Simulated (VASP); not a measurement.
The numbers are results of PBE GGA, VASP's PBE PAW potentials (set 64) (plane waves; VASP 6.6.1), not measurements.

VASP ran on this input.

KPOINTS:
```
Automatic mesh
0
Gamma
10 10 4
0 0 0
```

File POSCAR:
```
BN
1
    1.2464101055    -2.1588463213     0.0000000000
    1.2464101055     2.1588463213     0.0000000000
    0.0000000000     0.0000000000     5.8836949358
B N
2 2
Direct
  0.3333330000   0.6666670000   0.2500000000
  0.6666670000   0.3333330000   0.7500000000
  0.6666670000   0.3333330000   0.2500000000
  0.3333330000   0.6666670000   0.7500000000
```

INCAR:
```
# general
SYSTEM  = BN
PREC    = Accurate
ENCUT   = 620
LREAL   = .FALSE.
LASPH   = .TRUE.

# electronic loop
EDIFF   = 1E-6
NELM    = 100
ALGO    = Normal

# smearing
ISMEAR  = 0
SIGMA   = 0.05

# functional
GGA     = PE

# ions
IBRION  = 2
NSW     = 40
ISIF    = 3
EDIFFG  = -0.02
PSTRESS = 100

# output
LWAVE   = .FALSE.
LCHARG  = .FALSE.
```

POTCAR, in this order: B N (PBE.64 set). Program: vasp_std.

Without a dispersion term in the relaxation, distances and binding between the weakly bound layers, chains or molecules are unreliable, and so is what depends on them.

Predict the energy per atom (σ→0), without the pressure–volume term.

```yaml
energy per atom (σ→0): -8.749 eV/atom
```

File OSZICAR (F and E0 in its last line are enthalpies, with the pressure–volume term added):
```
...
DAV:   7    -0.350643958487E+02    0.27032E+00   -0.51363E-01  1244   0.690E+00    0.313E+00
DAV:   8    -0.349987683828E+02    0.65627E-01   -0.23808E-01  1200   0.397E+00    0.382E-01
DAV:   9    -0.349954217245E+02    0.33467E-02   -0.11007E-02  1216   0.105E+00    0.188E-01
DAV:  10    -0.349960474245E+02   -0.62570E-03   -0.93106E-04  1228   0.283E-01    0.339E-02
DAV:  11    -0.349960937300E+02   -0.46306E-04   -0.13815E-04  1244   0.110E-01    0.234E-02
DAV:  12    -0.349960935922E+02    0.13782E-06   -0.29154E-05  1232   0.507E-02    0.365E-03
DAV:  13    -0.349960937739E+02   -0.18174E-06   -0.92893E-07   824   0.975E-03
   1 F= -.33019797E+02 E0= -.33019797E+02  d E =-.330198E+02
```

The compound is BN in the hex structure. It was relaxed first under an external pressure of 10 GPa.
